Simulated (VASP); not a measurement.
VASP runs on MgS (rock salt) share one base input (PBE GGA, plane waves, VASP's PBE PAW potentials (set 64)) and change the settings named in each case.

POSCAR:
```
MgS
3.7125190
  0.0000000000   0.6931846005   0.7207602170
  0.6811526082   0.0000000000   0.7207602170
  0.6811526082   0.6931846005   0.0000000000
Mg S
1 1
Cartesian
  0.0000000000   0.0000000000   0.0000000000
  0.6975574877   0.6931846005   0.7207602170
```

### INCAR
```
SYSTEM = MgS
PREC = Accurate; ENCUT = 400; LREAL = .FALSE.
LASPH = .TRUE.
EDIFF = 1E-6; NELM = 100; ALGO = Normal
ISMEAR = 0; SIGMA = 0.05
GGA = PE
ISIF = 2
LWAVE = .FALSE.; LCHARG = .FALSE.
```

### KPOINTS
```
Automatic mesh
0
Gamma
8 8 8
0 0 0
```

POTCAR, in this order: Mg S (PBE.64 set). Program: vasp_std.

```json
[
 {"change": "base run", "E(σ→0) (eV/atom)": "-4.2348", "irreducible k-points": "95"},
 {"change": "KPOINTS 5×5×5 Γ-centred mesh", "E(σ→0) (eV/atom)": "-4.2292", "irreducible k-points": "27"},
 {"change": "KPOINTS 6×6×6 Γ-centred mesh", "E(σ→0) (eV/atom)": "-4.2335", "irreducible k-points": "46"},
 {"change": "KPOINTS 9×9×9 Γ-centred mesh", "E(σ→0) (eV/atom)": "-4.2349", "irreducible k-points": "125"},
 {"change": "KPOINTS 10×10×10 Γ-centred mesh", "E(σ→0) (eV/atom)": "-4.2349", "irreducible k-points": "171"},
 {"change": "KPOINTS 13×13×13 Γ-centred mesh", "E(σ→0) (eV/atom)": "-4.2349", "irreducible k-points": "343"},
 {"change": "KPOINTS 14×14×14 Γ-centred mesh", "E(σ→0) (eV/atom)": "-4.2349", "irreducible k-points": "428"}
]
```

Left out are runs that ran out of time, are held back, or changed the cell or the kind of run, fixed moments of cells without a moment, rows past the twelfth, gaps on odd meshes, pressures of charged cells and columns that move by less than the noise.

The compound is MgS in the rock salt structure. The cell was not relaxed at this level, it is distorted from the ideal structure.
